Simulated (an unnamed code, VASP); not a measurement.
# HfS2: VASP beside the unnamed code, part 2 of 2

Aim: how closely do two programs agree when they are given the same cell, functional and k mesh? Of the first pair: The structure shown is the start of the unnamed-code relaxation below; VASP solves that cell, so the two are compared at the walk's first step.

VASP 6.6.1 and the unnamed code.

So far: The starting structure; the unnamed code: relaxation, PBEsol; VASP: single point, PBEsol, start cell, pair 1.

## (3) VASP: single point, PBEsol, start cell, pair 1 (continued)

Level of this step: PBEsol; plane waves and PAW (Hf_pv, S) (VASP).

Numbers of over 12 decimals in the logs are rounded to 6 here.

Parts of OUTCAR (step 3):

```text
ion  position               nearest neighbor table
   1  0.000  0.000  0.319-   2 2.47   2 2.47   2 2.47   3 2.47   3 2.47   3 2.47
   2  0.333  0.667  0.368-   1 2.47   1 2.47   1 2.47
   3  0.667  0.333  0.270-   1 2.47   1 2.47   1 2.47

  LATTYP: Found a hexagonal cell.
 ALAT       =     3.4580000000
 C/A-ratio  =     8.5648311163

 Subroutine GETGRP returns: Found 12 space group operations
 (whereof  6 operations were pure point group operations)

The static configuration has the point symmetry C_3v.
 The point group associated with its full space group is D_3d.

 Found     12 irreducible k-points:

   k-points           NKPTS =     12   k-points in BZ     NKDIM =     12   number of bands    NBANDS=     17

   dimension x,y,z NGX =    24 NGY =   24 NGZ =  196
   dimension x,y,z NGXF=    48 NGYF=   48 NGZF=  392

   ENCUT  =  400.0 eV  29.40 Ry    5.42 a.u.   5.64  5.64 48.30*2*pi/ulx,y,z

   NELECT =      22.0000    total number of electrons

 k-points in reciprocal lattice and weights: Automatic mesh
   0.00000000  0.00000000  0.00000000       0.012
   0.11111111  0.00000000  0.00000000       0.074
   0.22222222  0.00000000  0.00000000       0.074
   0.33333333 -0.00000000  0.00000000       0.074
   0.44444444  0.00000000  0.00000000       0.074
   0.11111111  0.11111111  0.00000000       0.074
   0.22222222  0.11111111  0.00000000       0.148
   0.33333333  0.11111111  0.00000000       0.148
   0.44444444  0.11111111  0.00000000       0.074
   0.22222222  0.22222222  0.00000000       0.074
   0.33333333  0.22222222  0.00000000       0.148
   0.33333333  0.33333333  0.00000000       0.025

 dipolmoment           0.000000      0.000000      0.000007 electrons x Angstroem

 average (electrostatic) potential at core
       1 -45.7254       2 -94.6395       3 -94.6396

 E-fermi :  -3.6001

 k-point     1 :       0.0000    0.0000    0.0000
  band No.  band energies     occupation
    ...
      7      -6.8477      2.00000
      8      -6.8477      2.00000
      9      -5.3714      2.00000
     10      -3.9656      2.00000
     11      -3.9656      2.00000
     12      -2.0583      0.00000
     13      -2.0583      0.00000
     14      -1.4956      0.00000
     15       1.3965      0.00000
     16       1.6644      0.00000
    ...

 k-point     2 :       0.1111    0.0000    0.0000
  band No.  band energies     occupation
    ...
      7      -7.2752      2.00000
      8      -6.7641      2.00000
      9      -4.9963      2.00000
     10      -4.9678      2.00000
     11      -4.3784      2.00000
     12      -2.1019      0.00000
     13      -1.5425      0.00000
     14      -1.1764      0.00000
     15       1.1885      0.00000
     16       1.7760      0.00000
    ...

 k-point     3 :       0.2222    0.0000    0.0000
  band No.  band energies     occupation
    ...
      7      -7.7415      2.00000
      8      -6.6193      2.00000
      9      -6.5692      2.00000
     10      -4.9223      2.00000
     11      -4.8048      2.00000
     12      -2.5622      0.00000
     13      -0.7212      0.00000
     14      -0.5708      0.00000
     15       1.0493      0.00000
     16       1.9071      0.00000
    ...

  Total        3.9563102      3.9563106      2.0538057     -0.0000000      0.0000000     -0.0000000
  in kB       20.6669549     20.6669570     10.7286610     -0.0000000      0.0000000     -0.0000000
  external PRESSURE =      17.3541910 kB  Pullay stress =       0.0000000 kB

  energy-cutoff  :      400.00
  volume of cell :      306.71
      direct lattice vectors                 reciprocal lattice vectors
     3.458000000  0.000000000  0.000000000     0.289184500  0.166960740  0.000000000
    -1.729000000  2.994716000  0.000000000     0.000000000  0.333921480  0.000000000
     0.000000000  0.000000000 29.617186000     0.000000000  0.000000000  0.033764180

 POSITION                                       TOTAL-FORCE (eV/Angst)
 -----------------------------------------------------------------------------------
      0.00000      0.00000      9.45430        -0.000000     -0.000000      0.000000
      0.00000      1.99648     10.90859        -0.000000      0.000000      0.715271
      1.72900      0.99824      8.00000         0.000000      0.000000     -0.715271
 -----------------------------------------------------------------------------------
    total drift:                                0.000000     -0.000000      0.000915

  FREE ENERGIE OF THE ION-ELECTRON SYSTEM (eV)
  ---------------------------------------------------
  free  energy   TOTEN  =       -23.8871590919 eV

  energy  without entropy=      -23.8871590914  energy(sigma->0) =      -23.88715909

 vacuum level on the upper side and lower side of the slab         2.011         2.011

 total charge
# of ion       s       p       d       tot
------------------------------------------
    1        0.334   6.638   1.611   8.583
    2        1.340   2.441   0.000   3.781
    3        1.340   2.441   0.000   3.781
--------------------------------------------------
tot          3.014  11.520   1.611  16.145

[... 3 further parts left out ...]
```

Harder data sets than Hf_pv exist (the GW ones), and pressures, volumes and forces can shift noticeably with them. The PAW data sets were made with PBE, which is usual practice but a small mismatch for other functionals.

## (4) Comparison

Known differences besides the potentials themselves: the unnamed code cuts the interaction across the vacuum, VASP repeats the sheet with a dipole correction (LDIPOL); the data sets hold 38 valence electrons in the unnamed code (on its default PAW (the set named soft_2) files) and 22 in VASP; the cutoff is 420 eV in the unnamed code and 400 eV in VASP; the unnamed code makes its cores anew for this functional, VASP keeps those of its PBE data sets. Total energies have different zeros and are not compared.

Forces (eV/Å; atoms numbered as in POSCAR):

```tsv
atom	unnamed code x, y, z	VASP x, y, z
Hf1	0.000, 0.000, 0.000	0.000, 0.000, 0.000
S2	0.000, 0.000, 0.758	0.000, 0.000, 0.715
S3	0.000, 0.000, -0.758	0.000, 0.000, -0.715
```

The forces differ by 20 meV/Å r.m.s., which is 5.9 % of the r.m.s. force of 0.337 eV/Å (both taken over all components). Where the cell holds vacuum, a pressure given here is an average over it and none of the material.

## (5) the unnamed code: relaxation, PBEsol

This run makes the geometry at which the two programs are then compared.

The structure compared here is the end of the unnamed-code relaxation.

This is the run of step 2 again, met here at its other cell.

## (6) VASP: single point, PBEsol, relaxed cell, pair 2

The same cell, functional, mesh and smearing now go to VASP, with its own data sets.

INCAR reads:

```
SYSTEM = HfS2
PREC = Accurate
ENCUT = 400
EDIFF = 1E-06
NELM = 120
ISMEAR = -1
SIGMA = 0.02
LREAL = .FALSE.
ALGO = Normal
GGA = PS
NBANDS = 17
LASPH = .TRUE.
LORBIT = 11
LWAVE = .FALSE.
LCHARG = .FALSE.
ISIF = 2
LDIPOL = .TRUE.
IDIPOL = 3
DIPOL = 0.5 0.5 0.319
LVHAR = .TRUE.
GGA_COMPAT = .FALSE.
EFERMI = MIDGAP
NELMDL = -8
```

POSCAR reads:

```
HfS2
1.0
    3.5979516019      0.0000000000      0.0000000000
   -1.7989758010      3.1159174889      0.0000000000
    0.0000000000      0.0000000000     29.6171864928
Hf S
1 2
Direct
    0.0000000000      0.0000000000      0.3192165679
    0.3333333333      0.6666666667      0.3680192597
    0.6666666667      0.3333333333      0.2704138761
```

KPOINTS reads:

```
Automatic mesh
0
Gamma
9 9 1
0 0 0
```

Potentials, in the order of the species: Hf_pv and S (PBE family, release 64).

On the command line:

```
> mpirun -np 1 vasp_std
```

The log of the run:

```text
[banner, memory and clock lines left out]
running    1 mpi-ranks, on    1 nodes
[...]
[... a notice as in an earlier step ...]

 LDA part: xc-table for (Slater+PW92), standard interpolation
 POSCAR, INCAR and KPOINTS ok, starting setup
[...]
entering main loop
       N       E                     dE             d eps       ncg     rms          rms(c)
DAV:   1     0.103867651345E+03    0.10387E+03   -0.83561E+03   504   0.748E+02
DAV:   2    -0.119227331705E+02   -0.11579E+03   -0.11279E+03   542   0.159E+02
DAV:   3    -0.254895259829E+02   -0.13567E+02   -0.13518E+02   577   0.563E+01
DAV:   4    -0.257013530708E+02   -0.21183E+00   -0.21139E+00   583   0.881E+00
[...]
DAV:  24    -0.240283094548E+02   -0.64343E-05   -0.25264E-07   421   0.113E-03    0.606E-04
DAV:  25    -0.240283105650E+02   -0.11102E-05   -0.19665E-08   462   0.410E-04    0.314E-04
DAV:  26    -0.240283113460E+02   -0.78104E-06   -0.56194E-09   426   0.297E-04
   1 F= -.24028311E+02 E0= -.24028311E+02  d E =-.444444E-13
```

OUTCAR, selected parts (step 6):

```text
  Total       -0.2148858     -0.2148858     -0.1733335      0.0000000      0.0000000      0.0000000
  in kB       -1.0368913     -1.0368913     -0.8363883      0.0000000      0.0000000      0.0000000
  external PRESSURE =      -0.9700570 kB  Pullay stress =       0.0000000 kB

 POSITION                                       TOTAL-FORCE (eV/Angst)
 -----------------------------------------------------------------------------------
      0.00000      0.00000      9.45430        -0.000000      0.000000     -0.000000
     -0.00000      2.07728     10.89970        -0.000000      0.000000     -0.051762
      1.79898      1.03864      8.00890         0.000000     -0.000000      0.051762
 -----------------------------------------------------------------------------------
    total drift:                                0.000000     -0.000000     -0.000059

  FREE ENERGIE OF THE ION-ELECTRON SYSTEM (eV)
  ---------------------------------------------------
  free  energy   TOTEN  =       -24.0283113460 eV

  energy  without entropy=      -24.0283113460  energy(sigma->0) =      -24.02831135

[... 1 part as in an earlier step ...]

[... 2 further parts left out ...]
[key lines of the parts left out:]
E-fermi :  -3.8319
```

## (7) Comparison

What differs besides the data sets and the points named for the pairs above, as far as they apply: the data sets hold 38 valence electrons in the unnamed code (on its default PAW (the set named soft_2) files) and 22 in VASP. Total energies have different zeros and are not compared.

Both answers:

```tsv
quantity	unnamed code	VASP	difference
gap on the k mesh (eV)	1.124	1.144	-0.020
```

Forces (eV/Å; atoms numbered as in POSCAR):

```tsv
atom	unnamed code x, y, z	VASP x, y, z
Hf1	0.000, 0.000, 0.000	0.000, 0.000, 0.000
S2	0.000, 0.000, -0.002	0.000, 0.000, -0.052
S3	0.000, 0.000, 0.002	0.000, 0.000, 0.052
```

The forces differ by 23 meV/Å r.m.s., where the r.m.s. force is 0.001 eV/Å in the unnamed code and 0.024 eV/Å in VASP: the atoms lie near their places of rest in the unnamed code, so a percentage would say little (all taken over all components). A gap on the mesh is an upper bound, since the band edges may lie between its points; neither run holds spin-orbit coupling, which can move the band edges of a compound of Hf. Where the cell holds vacuum, a pressure given here is an average over it and none of the material.

## (8) Results

```
r.m.s. force difference (single point, PBEsol, start cell, pair 1)   : 5.9 % of the r.m.s. force
r.m.s. force difference (single point, PBEsol, relaxed cell, pair 2) : 23 meV/Å
```

**Reading.** The r.m.s. force difference is 5.9 % of the r.m.s. force (single point, PBEsol, start cell, pair 1), beyond the 3 % picked in this series as the mark of a large difference. The data sets hold unlike numbers of valence electrons (38 in the unnamed code and 22 in VASP), so part of the differences may come from the potentials. What causes the difference of the single point, PBEsol, start cell, pair 1 pair stays open here. What causes the difference of the single point, PBEsol, relaxed cell, pair 2 pair stays open here. How closely two codes agree says nothing of how well the functional describes the real material.

[Lines on the potential files, build, host, timing and source positions are cut from VASP's logs without a mark.]

[Logs are printed without paths, hosts, clocks, repeated set-up lines and the standing remarks that a program may print on its own settings, such as how far it seeks lower states.]

[Hosts, paths, dates, database ids (printed as entryN), source tags and the programs' standing remarks are cut or masked in the printed files.]

[VASP runs that did not converge can be left out without a line of their own.]
